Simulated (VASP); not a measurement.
# ErO (Pm-3m) in VASP: further runs, part 2 of 2

VASP 6.6.1.

### 4 Single point, PBEsol+U, collinear spin, ferromagnetic start

This run uses another cell than the first one: it holds 2 atoms, not 4.

INCAR

```
PREC = Accurate
ENCUT = 520
EDIFF = 1E-6
ISMEAR = 0
SIGMA = 0.05
LREAL = F
LASPH = T
NELM = 120
ALGO = Normal
ISIF = 2
LWAVE = F
LCHARG = T
ISPIN = 2
MAGMOM = 3 0
LORBIT = 11
NUPDOWN = 4
LMAXMIX = 6
LDAU = T
LDAUTYPE = 2
LDAUL = 3 -1
LDAUU = 7 0
LDAUJ = 0 0
LDAUPRINT = 1
GGA = PS
LELF = T
LVHAR = T
```

KPOINTS

```
Automatic mesh
0
Gamma
  7 7 7
```

POSCAR

```
ErO
1.0
    2.7442915000      0.0000000000      0.0000000000
    0.0000000000      2.7442915000      0.0000000000
    0.0000000000      0.0000000000      2.7442915000
Er O
1 1
Direct
    0.0000000000      0.0000000000      0.0000000000
    0.5000000000      0.5000000000      0.5000000000
```

Potentials or basis: VASP PAW PBE potentials, release 64 (Er, O).

Started as:

```
> cat potpaw_PBE.64/Er/POTCAR potpaw_PBE.64/O/POTCAR > POTCAR
> mpirun -np 1 vasp_std > vasp.out
```

OUTCAR:

```text
PREC = Accurate
   ENCUT = 520
   EDIFF = 1E-6
   ISMEAR = 0
   LREAL = F
   LASPH = T
   NELM = 120
   ISIF = 2
   ISPIN = 2
   LORBIT = 11
   NUPDOWN = 4
   GGA = PS

 ion  position               nearest neighbor table
   1  0.000  0.000  0.000-   2 2.38   2 2.38   2 2.38   2 2.38   2 2.38   2 2.38   2 2.38   2 2.38

   2  0.500  0.500  0.500-   1 2.38   1 2.38   1 2.38   1 2.38   1 2.38   1 2.38   1 2.38   1 2.38

  LATTYP: Found a simple cubic cell.
 ALAT       =     2.7442915000

  Lattice vectors:

 A1 = (   2.7442915000,   0.0000000000,   0.0000000000)
 A2 = (   0.0000000000,   2.7442915000,   0.0000000000)
 A3 = (   0.0000000000,   0.0000000000,   2.7442915000)

Analysis of symmetry for initial positions (statically):
=====================================================================
 Subroutine PRICEL returns:
 Original cell was already a primitive cell.

 Routine SETGRP: Setting up the symmetry group for a
 simple cubic supercell.

 Subroutine GETGRP returns: Found 48 space group operations
 (whereof 48 operations were pure point group operations)
 out of a pool of 48 trial point group operations.

The static configuration has the point symmetry O_h .

Analysis of symmetry for dynamics (positions and initial velocities):
=====================================================================
 Subroutine PRICEL returns:
 Original cell was already a primitive cell.

 Routine SETGRP: Setting up the symmetry group for a
 simple cubic supercell.

 Subroutine GETGRP returns: Found 48 space group operations
 (whereof 48 operations were pure point group operations)
 out of a pool of 48 trial point group operations.

The dynamic configuration has the point symmetry O_h .

Analysis of structural, dynamic, and magnetic symmetry:
=====================================================================
 Subroutine PRICEL returns:
 Original cell was already a primitive cell.

 Routine SETGRP: Setting up the symmetry group for a
 simple cubic supercell.

 Subroutine GETGRP returns: Found 48 space group operations
 (whereof 48 operations were pure point group operations)
[... 167 lines left out ...]
  o =  0.0056  v =  0.0000  0.0000  0.0000  0.0000  0.0000  0.0000  0.0000  0.0000  0.0000 -0.0000  0.0000 -0.7904 -0.0179 -0.6123      0.0000  0.0000  0.0000  0.0000  0.0000  0.0000  0.0000  0.0000  0.0000  0.0000  0.0000  0.0000  0.0000  0.0000
  o =  0.9947  v =  0.0000  0.0000  0.0000  0.0000  0.0000  0.0000  0.0000  0.0000  0.0000  0.0000 -1.0000 -0.0006  0.0000  0.0008      0.0000  0.0000  0.0000  0.0000  0.0000  0.0000  0.0000  0.0000  0.0000  0.0000  0.0000  0.0000  0.0000  0.0000
  o =  0.9947  v =  0.0000  0.0000  0.0000  0.0000  0.0000  0.0000  0.0000 -0.7906  0.0000 -0.6124 -0.0000  0.0000  0.0000  0.0000      0.0000  0.0000  0.0000  0.0000  0.0000  0.0000  0.0000  0.0000  0.0000  0.0000  0.0000  0.0000  0.0000  0.0000
  o =  0.9947  v =  0.0000  0.0000  0.0000  0.0000  0.0000  0.0000  0.0000  0.0000 -0.0000  0.0000  0.0010 -0.6124  0.0000  0.7906      0.0000  0.0000  0.0000  0.0000  0.0000  0.0000  0.0000  0.0000  0.0000  0.0000  0.0000  0.0000  0.0000  0.0000
  o =  0.9980  v =  0.0000  0.0000 -0.0000  0.0000  0.7906 -0.0003  0.6124  0.0000  0.0000  0.0000  0.0000  0.0000  0.0000  0.0000      0.0000  0.0000  0.0000  0.0000  0.0000  0.0000  0.0000  0.0000  0.0000  0.0000  0.0000  0.0000  0.0000  0.0000
  o =  0.9980  v =  0.6124  0.0000 -0.7906 -0.0000 -0.0000  0.0000 -0.0000  0.0000  0.0000  0.0000  0.0000  0.0000  0.0000  0.0000      0.0000  0.0000  0.0000  0.0000  0.0000  0.0000  0.0000  0.0000  0.0000  0.0000  0.0000  0.0000  0.0000  0.0000
  o =  0.9980  v =  0.0000  0.0000 -0.0000  0.0000 -0.0002 -1.0000 -0.0002  0.0000  0.0000  0.0000  0.0000  0.0000  0.0000  0.0000      0.0000  0.0000  0.0000  0.0000  0.0000  0.0000  0.0000  0.0000  0.0000  0.0000  0.0000  0.0000  0.0000  0.0000
  o =  1.0007  v = -0.7906  0.0000 -0.6124 -0.0000 -0.0000  0.0000 -0.0000  0.0000  0.0000  0.0000  0.0000  0.0000  0.0000  0.0000      0.0000  0.0000  0.0000  0.0000  0.0000  0.0000  0.0000  0.0000  0.0000  0.0000  0.0000  0.0000  0.0000  0.0000
  o =  1.0007  v =  0.0000  0.0000  0.0000  0.0047  0.6124  0.0000 -0.7906  0.0000  0.0000  0.0000  0.0000  0.0000  0.0000  0.0000      0.0000  0.0000  0.0000  0.0000  0.0000  0.0000  0.0000  0.0000  0.0000  0.0000  0.0000  0.0000  0.0000  0.0000
  o =  1.0007  v =  0.0000  0.0000  0.0000 -1.0000  0.0029 -0.0000 -0.0037  0.0000  0.0000  0.0000  0.0000  0.0000  0.0000  0.0000      0.0000  0.0000  0.0000  0.0000  0.0000  0.0000  0.0000  0.0000  0.0000  0.0000  0.0000  0.0000  0.0000  0.0000
  o =  1.0085  v =  0.0000  0.0000  0.0000  0.0000  0.0000  0.0000  0.0000  0.0000  1.0000 -0.0000  0.0000 -0.0000  0.0000  0.0000      0.0000  0.0000  0.0000  0.0000  0.0000  0.0000  0.0000  0.0000  0.0000  0.0000  0.0000  0.0000  0.0000  0.0000
  o =  1.0094  v =  0.0000 -1.0000 -0.0000 -0.0000  0.0000 -0.0000 -0.0000  0.0000  0.0000  0.0000  0.0000  0.0000  0.0000  0.0000      0.0000  0.0000  0.0000  0.0000  0.0000  0.0000  0.0000  0.0000  0.0000  0.0000  0.0000  0.0000  0.0000  0.0000

 number of electron      27.9999950 magnetization       3.9999816

 Free energy of the ion-electron system (eV)
  ---------------------------------------------------
  ext. energy  EPLUGINS =         0.00000000
  ---------------------------------------------------
  free energy    TOTEN  =       -12.95697383 eV

  energy without entropy =      -12.95616039  energy(sigma->0) =      -12.95656711

 E-fermi :   4.1810     XC(G=0): -14.2302

 val. band max:        9.8926449303   @ k =   0.0000   0.0000   0.0000
 cond. band min:       6.1164164597   @ k =   0.0000   0.0000   0.0000
 fundamental gap:     -3.7762284706
 Fermi energy:         9.9109211478

 spin component 1

 k-point     1 :       0.0000    0.0000    0.0000
  band No.  band energies     occupation
      1     -43.9563      1.00000
      2     -16.6836      1.00000
      3     -16.6836      1.00000
      4     -16.6836      1.00000
      5     -13.6127      1.00000
      6      -1.5662      1.00000
[... 436 lines left out ...]
      6      -1.6447      1.00000
[... 12 lines left out ...]
     19      17.2797      0.00000
     20      17.2797      0.00000
 Fermi energy:         4.1810079490

 spin component 2

 k-point     1 :       0.0000    0.0000    0.0000
  band No.  band energies     occupation
      1     -42.3295      1.00000
      2     -15.3215      1.00000
      3     -15.3214      1.00000
      4     -15.3214      1.00000
      5     -13.4890      1.00000
      6       0.9074      1.00000
[... 449 lines left out ...]
     19      18.7691      0.00000
     20      18.7691      0.00000

------------------------ aborting loop because EDIFF is reached ----------------------------------------

  FORCE on cell =-STRESS in cart. coord.  units (eV):
  Direction    XX          YY          ZZ          XY          YZ          ZX
  --------------------------------------------------------------------------------------
  -------------------------------------------------------------------------------------
  Total        6.3445490      6.3445490      6.3445490      0.0000000     -0.0000000     -0.0000000
  in kB      491.8363440    491.8363440    491.8363440      0.0000000     -0.0000000     -0.0000000
  external PRESSURE =     491.8363440 kB  Pullay stress =       0.0000000 kB

 VOLUME and BASIS-vectors are now :
 -----------------------------------------------------------------------------
  energy-cutoff  :      520.00
  volume of cell :       20.67
      direct lattice vectors                 reciprocal lattice vectors
     2.744291500  0.000000000  0.000000000     0.364392777  0.000000000  0.000000000
     0.000000000  2.744291500  0.000000000     0.000000000  0.364392777  0.000000000
     0.000000000  0.000000000  2.744291500     0.000000000  0.000000000  0.364392777

 POSITION                                       TOTAL-FORCE (eV/Angst)
 -----------------------------------------------------------------------------------
      0.00000      0.00000      0.00000         0.000000      0.000000      0.000000
      1.37215      1.37215      1.37215         0.000000      0.000000      0.000000
 -----------------------------------------------------------------------------------
    total drift:                               -0.000000      0.000000      0.000000

  FREE ENERGIE OF THE ION-ELECTRON SYSTEM (eV)
  ---------------------------------------------------
  free  energy   TOTEN  =       -12.9569738284 eV

  energy  without entropy=      -12.9561603942  energy(sigma->0) =      -12.95656711

 total charge

# of ion       s       p       d       f       tot
--------------------------------------------------
    1        2.095   5.822   1.036  11.002  19.955
    2        1.550   3.511   0.000   0.000   5.061
--------------------------------------------------
tot          3.645   9.333   1.036  11.002  25.016

 magnetization (x)

# of ion       s       p       d       f       tot
--------------------------------------------------
    1        0.033   0.014   0.634   2.994   3.676
    2        0.001  -0.015   0.000   0.000  -0.014
--------------------------------------------------
tot          0.034  -0.001   0.634   2.994   3.662
```

Run time: 31 s. Hardware: 1 thread of Intel Xeon 6975P-C (Granite Rapids), shared host; peak memory 0.15 GiB.

Results:

```
Free energy                                           : -12.9570 eV
Pressure                                              : 49.2 GPa
Net moment                                            : 4.00 μB per cell
Site moments                                          : Er +3.68; O -0.01 μB
Valence electrons inside the program's atomic spheres : Er 19.95; O 5.06
```

Eigenvalues of the final occupation matrices:
```csv
site,spin,trace,eigenvalues
site 1 f,1,7.01,1.00 1.00 1.00 1.00 1.00 1.00 1.01
site 1 f,2,4.01,0.01 0.01 0.01 0.99 0.99 0.99 1.01
```

Caveat: the magnetic or orbital state may not be the lowest; the pressure on the cell as given is tens of GPa; the PAW data sets were made with another functional, which shifts forces and pressure a little; spin-orbit coupling is left out, which moves the levels of the heavy elements; the total moment is fixed, so each spin has its own Fermi level. The state reached can hang on the start; a lower one may exist.

### 5 The runs side by side

```tsv
spin	fixed moment (μB)	k mesh	supercell matrix	gap on the mesh (eV)	pressure (GPa)	moment (μB)
collinear, antiferromagnetic start	-	6 × 6 × 6	[0, 1, 1, 1, 0, 1, 1, 1, 0]	none	36.3	0.00
collinear, random start	-	7 × 7 × 7	-	none	37.8	2.37
collinear, ferromagnetic start	4	7 × 7 × 7	-	-	49.2	4.00
```

Alike in all rows: task single point; level PBEsol+U; potentials or basis VASP PAW PBE potentials, release 64 (Er, O); Er f U = 7 eV; cell as given; cutoff (eV) 520; smearing gaussian 0.05 eV.

Caveats: the magnetic or orbital state may not be the lowest; the pressure on the cell as given is tens of GPa; the PAW data sets were made with another functional, which shifts forces and pressure a little; spin-orbit coupling is left out, which moves the levels of the heavy elements; the total moment is fixed, so each spin has its own Fermi level (some runs).

Absolute energies hang on the potentials; compare differences alone.
